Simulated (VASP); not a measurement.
Consider the following.

```
CELL_PARAMETERS angstrom
      6.28995     0.00000     0.00000
      0.00000     2.56786     0.00000
      0.00000     0.00000    25.46723
ATOMIC_POSITIONS crystal
  Cu 0.83333 0.25000 0.31080
  Cu 0.16667 0.75000 0.33991
  Cu 0.50000 0.25000 0.36902
  Cu 0.83333 0.75000 0.39813
  Cu 0.16667 0.25000 0.42723
  Cu 0.50000 0.75000 0.45634
  Cu 0.83333 0.25000 0.48545
  Cu 0.16667 0.75000 0.51455
  Cu 0.50000 0.25000 0.54366
  Cu 0.83333 0.75000 0.57277
  Cu 0.16667 0.25000 0.60188
  Cu 0.50000 0.75000 0.63098
  Cu 0.83333 0.25000 0.66009
  Cu 0.16667 0.75000 0.68920
```

Calculation: PBE GGA, VASP's PBE PAW potentials (set 64) (plane waves; VASP 6.6.1). Run with PREC = Normal, EDIFF = 1E-5, 400 eV cut-off, 5×11×1 Γ-centred mesh, first-order Methfessel-Paxton smearing of 0.10 eV, potentials Cu.

Q: The ions are relaxed. Give the cell that the relaxation ends in.

A: 
```
CELL_PARAMETERS angstrom
      6.28995     0.00000     0.00000
      0.00000     2.56786     0.00000
      0.00000     0.00000    25.46723
ATOMIC_POSITIONS crystal
  Cu 0.83945 0.25000 0.31506
  Cu 0.16628 0.75000 0.34026
  Cu 0.49577 0.25000 0.36623
  Cu 0.82620 0.75000 0.39842
  Cu 0.16632 0.25000 0.42720
  Cu 0.49847 0.75000 0.45594
  Cu 0.83309 0.25000 0.48530
  Cu 0.16691 0.75000 0.51470
  Cu 0.50153 0.25000 0.54406
  Cu 0.83368 0.75000 0.57280
  Cu 0.17380 0.25000 0.60158
  Cu 0.50423 0.75000 0.63377
  Cu 0.83372 0.25000 0.65974
  Cu 0.16055 0.75000 0.68494
```

Q: How much energy does the relaxation gain?

A: The energy (σ→0) changes by -5.3 meV/atom, in 9 ionic steps.

The cell is a thin slab with vacuum, built from Cu (fcc): (211) face.
